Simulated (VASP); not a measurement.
# KP2 (P-3m1) in VASP: equation of state

How stiff is KP2 in PBE, and what volume does it want? The cell is scaled to several volumes.

Program: VASP 6.6.1. These are calculated values, not measurements. Logs are shortened: lines on timing, memory, paths and dates and some standing lists are left out, and cuts for length are marked.

## Step 1: The crystal as given

Symmetry: P-3m1, No. 164, trigonal system. The conventional cell has a = 3.811 Å, b = 3.811 Å, c = 5.521 Å, α = 90.00°, β = 90.00°, γ = 120.00°. K (site symmetry -3m) has 6 P at 3.23 Å as nearest neighbours. P (site symmetry 3m) is surrounded by 3 P at 2.34 Å.

The cell was built by a generator and needn't be a form met in nature.

## Step 2: Equation of state, PBE, 21.76 Å³/atom (volume scaled by 0.94)

INCAR reads:

```
PREC = Accurate
ENCUT = 520
EDIFF = 1E-7
ISMEAR = -1
SIGMA = 0.05
LREAL = False
LASPH = True
NELM = 60
ALGO = Normal
ISIF = 2
LWAVE = False
LCHARG = False
GGA = PE
NBANDS = 16
```

KPOINTS reads:

```
regular mesh
0
Gamma
  8 8 5
```

POSCAR reads:

```
KP2
1.0
    3.7336630658      0.0000000000      0.0000000000
   -1.8668364308      3.2334472152      0.0000000000
    0.0000000000      0.0000000000      5.4081577642
K P
1 2
Direct
    0.0000000000      0.0000000000      0.5000000000
    0.3333300000      0.6666700000      0.9286800000
    0.6666700000      0.3333300000      0.0713200000
```

Potentials or basis: VASP PAW PBE potentials, release 64 (K_sv, P).

Command:

```
cat potpaw_PBE.64/K_sv/POTCAR potpaw_PBE.64/P/POTCAR > POTCAR
mpirun -np 1 vasp_std > vasp.out
```

OUTCAR:

```text
PREC = Accurate
   ENCUT = 520
   EDIFF = 1E-7
   ISMEAR = -1
   LREAL = False
   LASPH = True
   NELM = 60
   ISIF = 2
   GGA = PE

 Found     93 irreducible k-points:

 Following reciprocal coordinates:
            Coordinates               Weight
  0.000000  0.000000  0.000000      1.000000
  0.125000  0.000000  0.000000      4.000000
 -0.125000  0.125000  0.000000      2.000000
  0.250000  0.000000  0.000000      4.000000
 -0.250000  0.250000  0.000000      2.000000
  0.375000  0.000000  0.000000      4.000000
   k-points           NKPTS =     93   k-points in BZ     NKDIM =     93   number of bands    NBANDS=     16
   number of dos      NEDOS =    301   number of ions     NIONS =      3
   total plane-waves  NPLWV =  31360
   dimension x,y,z NGX =    28 NGY =   28 NGZ =   40
   dimension x,y,z NGXF=    56 NGYF=   56 NGZF=   80
   ions per type =               1   2
   NGX,Y,Z   is equivalent  to a cutoff of  12.47, 12.47, 12.30 a.u.
   NGXF,Y,Z  is equivalent  to a cutoff of  24.93, 24.93, 24.59 a.u.
 SYSTEM =  unknown system
   PREC   = accura    normal or accurate (medium, high low for compatibility)
   ISTART =      0    job   : 0-new  1-cont  2-samecut
   ICHARG =      2    charge: 1-file 2-atom 10-const
   ISPIN  =      1    spin polarized calculation?
   LNONCOLLINEAR =      F non collinear calculations
   LSORBIT =      F    spin-orbit coupling
   LASPH  =      T    aspherical Exc in radial PAW
   ENCUT  =  520.0 eV  38.22 Ry    6.18 a.u.   6.94  6.94 10.06*2*pi/ulx,y,z
   NELM   =     60;   NELMIN=  2; NELMDL= -5     # of ELM steps
   EDIFF  = 0.1E-06   stopping-criterion for ELM
   LREAL  =      F    real-space projection
   EDIFFG = 0.1E-05   stopping-criterion for IOM
   NSW    =      0    number of steps for IOM
   IBRION =     -1    ionic relax: 0-MD 1-quasi-New 2-CG
   NFREE  =      0    steps in history (QN), initial steepest desc. (CG)
   ISIF   =      2    stress and relaxation
   ISYM   =      2    0-nonsym 1-usesym 2-fastsym
   POTIM  = 0.5000    time-step for ionic-motion
   TEBEG  =    0.0;   TEEND  =   0.0 temperature during run
   PSTRESS=    0.0 pullay stress
   NELECT =      19.0000    total number of electrons
   NUPDOWN=      -1.0000    fix difference up-down
   EMIN   =  10.00;   EMAX   =-10.00  energy-range for DOS
   EFERMI =   0.00;   METHOD = LEGACY
   ISMEAR =    -1;   SIGMA  =   0.05  broadening in eV -4-tet -1-fermi 0-gaus
   EFERMI_NEDOS =   21; number of points for ismear=-14 and -15
   IALGO  =     38    algorithm
   IMIX   =      4    mixing-type and parameters
     AMIX     =   0.40;   BMIX     =  1.00
     AMIX_MAG =   1.60;   BMIX_MAG =  1.00
  volume/ion in A,a.u.               =      21.76       146.87
  Fermi-wavevector in a.u.,A,eV,Ry     =   1.084866  2.050099 16.013151  1.176933
  Thomas-Fermi vector in A             =   2.220966
   LORBIT       =      0    0 simple, 1 ext, 2 COOP (PROOUT), +10 PAW based schemes
   GGA     = PE    functional components
   LHFCALC =     F    Hartree Fock is set to
   AEXX    =    0.0000 exact exchange contribution
   IVDW    =     0    specifies the selected vdW correction
   LEPSILON=     F    determine dielectric tensor
   LRPA    =     F    only Hartree local field effects (RPA)
 non-spin polarized calculation
  energy-cutoff  :      520.00
  volume of cell :       65.29
 maximum number of plane-waves:      1771
   NGX = 13   NGY = 13   NGZ = 21

 number of electron      19.0000003 magnetization

 Free energy of the ion-electron system (eV)
  ---------------------------------------------------
  ext. energy  EPLUGINS =         0.00000000
  ---------------------------------------------------
  free energy    TOTEN  =       -11.98697126 eV

  energy without entropy =      -11.96881646  energy(sigma->0) =      -11.97789386

 E-fermi :   5.1431     XC(G=0):  -9.2781

 val. band max:        5.0972266350   @ k =  -0.1250   0.5000   0.2000
 cond. band min:       5.1531526650   @ k =   0.5000   0.3750   0.4000
 fundamental gap:      0.0559260301
 Fermi energy:         5.1430526444

 k-point     1 :       0.0000    0.0000    0.0000
  band No.  band energies     occupation
      1     -26.1215      2.00000
      2      -9.7521      2.00000
      3      -9.6379      2.00000
      4      -9.4522      2.00000
      5      -9.4522      2.00000
      6      -1.2895      2.00000
[... 8 lines left out ...]
     15      10.7322      0.00000
     16      10.7991      0.00000

 k-point     2 :       0.1250    0.0000    0.0000
  band No.  band energies     occupation
      1     -26.1138      2.00000
      2      -9.7306      2.00000
      3      -9.6694      2.00000
      4      -9.4683      2.00000
      5      -9.3056      2.00000
      6      -1.6503      2.00000
[... 8 lines left out ...]
     15      10.7034      0.00000
     16      10.9575      0.00000

 k-point     3 :      -0.1250    0.1250    0.0000
  band No.  band energies     occupation
      1     -26.1138      2.00000
      2      -9.7306      2.00000
      3      -9.6694      2.00000
      4      -9.4683      2.00000
      5      -9.3056      2.00000
      6      -1.6503      2.00000
[... 8 lines left out ...]
     15      10.7034      0.00000
     16      10.9574      0.00000

 k-point     4 :       0.2500    0.0000    0.0000
  band No.  band energies     occupation
      1     -26.0949      2.00000
      2      -9.8132      2.00000
      3      -9.6773      2.00000
      4      -9.5067      2.00000
      5      -8.7854      2.00000
      6      -3.0106      2.00000
[... 8 lines left out ...]
     15      10.5016      0.00000
     16      11.1796      0.00000

 k-point     5 :      -0.2500    0.2500    0.0000
  band No.  band energies     occupation
      1     -26.0949      2.00000
      2      -9.8132      2.00000
      3      -9.6773      2.00000
      4      -9.5067      2.00000
      5      -8.7854      2.00000
      6      -3.0104      2.00000
[... 8 lines left out ...]
     15      10.5016      0.00000
     16      11.1796      0.00000

 k-point     6 :       0.3750    0.0000    0.0000
  band No.  band energies     occupation
      1     -26.0759      2.00000
      2      -9.9614      2.00000
      3      -9.6240      2.00000
      4      -9.5447      2.00000
      5      -7.9642      2.00000
      6      -4.6279      2.00000
[... 8 lines left out ...]
     15      11.6258      0.00000
     16      11.9922      0.00000

 [... further k-points ...]

------------------------ aborting loop because EDIFF is reached ----------------------------------------

  FORCE on cell =-STRESS in cart. coord.  units (eV):
  Direction    XX          YY          ZZ          XY          YZ          ZX
  --------------------------------------------------------------------------------------
  -------------------------------------------------------------------------------------
  Total        2.3704515      2.3706566      2.0255089      0.0001738     -0.0000810      0.0001403
  in kB       58.1689745     58.1740066     49.7043595      0.0042651     -0.0019878      0.0034432
  external PRESSURE =      55.3491135 kB  Pullay stress =       0.0000000 kB

 VOLUME and BASIS-vectors are now :
 -----------------------------------------------------------------------------
  energy-cutoff  :      520.00
  volume of cell :       65.29
      direct lattice vectors                 reciprocal lattice vectors
     3.733663066  0.000000000  0.000000000     0.267833487  0.154634135  0.000000000
    -1.866836431  3.233447215  0.000000000     0.000000000  0.309267458  0.000000000
     0.000000000  0.000000000  5.408157764     0.000000000  0.000000000  0.184905848

 POSITION                                       TOTAL-FORCE (eV/Angst)
 -----------------------------------------------------------------------------------
      0.00000      0.00000      2.70408         0.000000      0.000000      0.000000
     -0.00002      2.15564      5.02245        -0.000068      0.000040     -0.259534
      1.86685      1.07780      0.38571         0.000068     -0.000040      0.259534
 -----------------------------------------------------------------------------------
    total drift:                                0.000000      0.000000      0.000000

  FREE ENERGIE OF THE ION-ELECTRON SYSTEM (eV)
  ---------------------------------------------------
  free  energy   TOTEN  =       -11.9869712609 eV

  energy  without entropy=      -11.9688164563  energy(sigma->0) =      -11.97789386
```

It took 96 s on 1 thread of AMD EPYC 7R13 (Zen 3), shared host; peak memory 0.21 GiB.

What came out:

| Item | Value |
| --- | --- |
| Free energy | -11.9870 eV |
| Pressure | 5.5 GPa |
| Largest force | 0.260 eV/Å |
| Band gap on the k mesh | none (metal or under the smearing width) |

## Step 3: Equation of state, PBE, 22.23 Å³/atom (volume scaled by 0.96)

INCAR reads:

```
SYSTEM = KP2
PREC = Accurate
ENCUT = 520
EDIFF = 1E-7
ISMEAR = -1
SIGMA = 0.05
LREAL = .False.
LASPH = .True.
NELM = 80
ALGO = Normal
ISIF = 2
LWAVE = .False.
LCHARG = .False.
GGA = PE
NBANDS = 16
```

KPOINTS reads:

```
regular mesh
0
Gamma
  8 8 5
  0 0 0
```

POSCAR reads:

```
KP2
1.0
    3.7599573340      0.0000000000      0.0000000000
   -1.8799835994      3.2562187205      0.0000000000
    0.0000000000      0.0000000000      5.4462446371
K P
1 2
Direct
    0.0000000000      0.0000000000      0.5000000000
    0.3333300000      0.6666700000      0.9286800000
    0.6666700000      0.3333300000      0.0713200000
```

Potentials or basis: VASP PAW PBE potentials, release 64 (K_sv, P).

Command:

```
cat potpaw_PBE.64/K_sv/POTCAR potpaw_PBE.64/P/POTCAR > POTCAR
mpirun -np 1 vasp_std > vasp.out
```

It took 98 s on 1 thread of AMD EPYC 7R13 (Zen 3), shared host; peak memory 0.2 GiB.

It converged, with:

```yaml
Free_energy: -12.0304 eV
Pressure: 4.4 GPa
Largest_force: 0.203 eV/Å
Band_gap_on_the_k_mesh: none (metal or under the smearing width)
```

## Step 4: Equation of state, PBE, 22.69 Å³/atom (volume scaled by 0.98)

INCAR reads:

```
PREC = Accurate
ENCUT = 520
EDIFF = 1E-7
ISMEAR = -1
SIGMA = 0.05
LREAL = F
LASPH = T
NELM = 80
ALGO = Normal
ISIF = 2
LWAVE = F
LCHARG = F
GGA = PE
NBANDS = 16
```

KPOINTS reads:

```
Automatic mesh
0
Gamma
  8 8 5
```

POSCAR reads:

```
KP2
1.0
    3.7858888937      0.0000000000      0.0000000000
   -1.8929494133      3.2786761110      0.0000000000
    0.0000000000      0.0000000000      5.4838061319
K P
1 2
Direct
    0.0000000000      0.0000000000      0.5000000000
    0.3333300000      0.6666700000      0.9286800000
    0.6666700000      0.3333300000      0.0713200000
```

Command:

```
cat potpaw_PBE.64/K_sv/POTCAR potpaw_PBE.64/P/POTCAR > POTCAR
mpirun -np 1 vasp_std > vasp.out
```

Wall time 100 s (1 thread of AMD EPYC 7R13 (Zen 3), shared host); peak memory 0.2 GiB.

The run converged. Its results:

- Free energy: -12.0647 eV
- Pressure: 3.4 GPa
- Largest force: 0.146 eV/Å
- Band gap on the k mesh: none (metal or under the smearing width)

## Step 5: Equation of state, PBE, 23.62 Å³/atom (volume scaled by 1.02)

INCAR, as its differences from that of step 4:

```diff
@@ -7,3 +7,3 @@
 LASPH = T
-NELM = 80
+NELM = 100
 ALGO = Normal
```

KPOINTS reads:

```
regular mesh
0
Gamma
  8 8 5
```

POSCAR reads:

```
KP2
1.0
    3.8367122588      0.0000000000      0.0000000000
   -1.9183611625      3.3226904384      0.0000000000
    0.0000000000      0.0000000000      5.5574230523
K P
1 2
Direct
    0.0000000000      0.0000000000      0.5000000000
    0.3333300000      0.6666700000      0.9286800000
    0.6666700000      0.3333300000      0.0713200000
```

Command:

```
cat potpaw_PBE.64/K_sv/POTCAR potpaw_PBE.64/P/POTCAR > POTCAR
mpirun -np 1 vasp_std > vasp.out
```

Wall time 2.1 min (1 thread of AMD EPYC 7R13 (Zen 3), shared host); peak memory 0.21 GiB.

The run converged. Its results:

```yaml
Free_energy: -12.1096 eV
Pressure: 1.7 GPa
Largest_force: 0.034 eV/Å
Band_gap_on_the_k_mesh: none (metal or under the smearing width)
```

## Step 6: Equation of state, PBE, 24.08 Å³/atom (volume scaled by 1.04)

INCAR reads:

```
SYSTEM = KP2
PREC = Accurate
ENCUT = 520
EDIFF = 1E-7
ISMEAR = -1
SIGMA = 0.05
LREAL = .FALSE.
LASPH = .TRUE.
NELM = 100
ALGO = Normal
ISIF = 2
LWAVE = .FALSE.
LCHARG = .FALSE.
GGA = PE
NBANDS = 16
```

KPOINTS reads:

```
regular mesh
0
G
  8 8 5
  0 0 0
```

POSCAR reads:

```
KP2
1.0
    3.8616266729      0.0000000000      0.0000000000
   -1.9308184022      3.3442669549      0.0000000000
    0.0000000000      0.0000000000      5.5935112262
K P
1 2
Direct
    0.0000000000      0.0000000000      0.5000000000
    0.3333300000      0.6666700000      0.9286800000
    0.6666700000      0.3333300000      0.0713200000
```

Potentials or basis: VASP PAW PBE potentials, release 64 (K_sv, P).

Command:

```
cat potpaw_PBE.64/K_sv/POTCAR potpaw_PBE.64/P/POTCAR > POTCAR
mpirun -np 1 vasp_std > vasp.out
```

Run time: 1.8 min. Hardware: 1 thread of AMD EPYC 7R13 (Zen 3), shared host; peak memory 0.22 GiB.

Results (log left out):

* Free energy: -12.1215 eV
* Pressure: 1.0 GPa
* Largest force: 0.020 eV/Å
* Band gap on the k mesh: none (metal or under the smearing width)

## Step 7: Equation of state, PBE, 24.54 Å³/atom (volume scaled by 1.06)

INCAR reads:

```
  PREC = Accurate
  ENCUT = 520
  EDIFF = 1E-7
  ISMEAR = -1
  SIGMA = 0.05
  LREAL = False
  LASPH = True
  NELM = 80
  ALGO = Normal
  ISIF = 2
  LWAVE = False
  LCHARG = False
  GGA = PE
  NBANDS = 16
```

KPOINTS reads:

```
regular mesh
0
Gamma
  8 8 5
```

POSCAR reads:

```
KP2
1.0
    3.8862236843      0.0000000000      0.0000000000
   -1.9431169402      3.3655685926      0.0000000000
    0.0000000000      0.0000000000      5.6291396468
K P
1 2
Direct
    0.0000000000      0.0000000000      0.5000000000
    0.3333300000      0.6666700000      0.9286800000
    0.6666700000      0.3333300000      0.0713200000
```

Command:

```
cat potpaw_PBE.64/K_sv/POTCAR potpaw_PBE.64/P/POTCAR > POTCAR
mpirun -np 1 vasp_std > vasp.out
```

Run time: 2.1 min. Hardware: 1 thread of AMD EPYC 7R13 (Zen 3), shared host; peak memory 0.22 GiB.

It converged, with:

```yaml
Free_energy: -12.1269 eV
Pressure: 0.2 GPa
Largest_force: 0.072 eV/Å
Band_gap_on_the_k_mesh: none (metal or under the smearing width)
```

## Step 8: Equation of state, PBE

Potentials or basis: VASP PAW PBE potentials, release 64 (K_sv, P).

No new run: the results of the series are fitted here.

Results:

* Equilibrium volume: 24.74 Å³/atom (rough: see the caveat)
* Bulk modulus at fixed shape and positions: 35 GPa (rough)

Energy against volume, from the lowest point:
| volume (Å³/atom) | energy (meV/atom) |
| --- | --- |
| 21.764 | 46.64 |
| 22.227 | 32.18 |
| 22.690 | 20.73 |
| 23.153 | 12.00 |
| 23.616 | 5.76 |
| 24.079 | 1.80 |
| 24.542 | 0.00 |

Caveat: the minimum lies near or beyond the end of the volumes run; the cell was scaled at fixed shape and fractional positions, which overstates the stiffness of a crystal with free parameters, most of all of layers and chains.
